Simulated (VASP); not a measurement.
Energy against volume of TlBr (CsCl type). These are RPBE GGA, VASP's PBE PAW potentials (set 64) (plane waves; VASP) values and carry that method's errors. Numerical set-up: 520 eV cut-off, 6×6×6 Γ-centred mesh, Gaussian smearing of 0.050 eV, potentials Tl_d Br.

```json
[
 {"V (Å³/atom)": "35.969", "E (eV/atom)": "-2.51472"},
 {"V (Å³/atom)": "37.081", "E (eV/atom)": "-2.51631"},
 {"V (Å³/atom)": "38.194", "E (eV/atom)": "-2.51518"},
 {"V (Å³/atom)": "39.306", "E (eV/atom)": "-2.51183"}
]
```

Question: Fit these four points and predict the energy of the run at 34.856 Å³/atom.

Answer: A cubic in V^(−2/3), the third-order Birch-Murnaghan form, passes through the four points with V0 = 37.14 Å³/atom and B0 = 13 GPa, and gives -2.5098 eV/atom there. The run gave -2.5099 eV/atom, -0.1 meV/atom from the fit; all five points give B0 = 13 GPa.

The compound is TlBr in the CsCl type structure. It was relaxed first, which changed the volume by +17 %.
